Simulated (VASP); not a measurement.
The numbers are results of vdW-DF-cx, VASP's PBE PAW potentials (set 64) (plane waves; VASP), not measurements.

VASP input:

### KPOINTS
```
Automatic mesh
0
Gamma
7 7 7
0 0 0
```

File POSCAR:
```
PbTe
1.0
  0.0000000000   3.2300000000   3.2300000000
  3.2300000000   0.0000000000   3.2300000000
  3.2300000000   3.2300000000   0.0000000000
Te Pb
1 1
Direct
  0.5000000000   0.5000000000   0.5000000000
  0.0000000000   0.0000000000   0.0000000000
```

INCAR:
```
SYSTEM = PbTe
PREC = Accurate
ENCUT = 520
EDIFF = 1E-7
NELM = 100
ALGO = Normal
LREAL = .FALSE.
LASPH = .TRUE.
ISMEAR = 0
SIGMA = 0.05
GGA = CX
LUSE_VDW = .TRUE.
AGGAC = 0.0
LMAXMIX = 4
LWAVE = .FALSE.
LCHARG = .FALSE.
ISIF = 2
```

POTCAR, in this order: Te Pb_d (PBE.64 set). Program: vasp_std.

Q: Predict the total energy per atom (σ→0), on VASP's scale, which counts from the potentials' reference atoms (so it is neither a cohesive nor a formation energy).

A: 
```json
{
  "energy per atom (σ→0)": "-128.6 kJ/mol of atoms"
}
```

### OSZICAR
```
...
DAV:   8    -0.266620470000E+01   -0.16036E-02   -0.86181E-03   596   0.110E+00    0.142E-01
DAV:   9    -0.266621486071E+01   -0.10161E-04   -0.10134E-03   836   0.371E-01    0.467E-02
DAV:  10    -0.266623820900E+01   -0.23348E-04   -0.11246E-04   590   0.974E-02    0.231E-02
DAV:  11    -0.266624648520E+01   -0.82762E-05   -0.39301E-05   646   0.564E-02    0.167E-02
DAV:  12    -0.266624637055E+01    0.11466E-06   -0.24483E-06   704   0.125E-02    0.110E-02
DAV:  13    -0.266624596148E+01    0.40906E-06   -0.37506E-07   608   0.468E-03    0.474E-03
DAV:  14    -0.266624597722E+01   -0.15732E-07   -0.51556E-07   594   0.756E-03
   1 F= -.26662460E+01 E0= -.26662460E+01  d E =-.134179E-14
```

The compound is PbTe in the rock salt structure. The cell was not relaxed at this level.
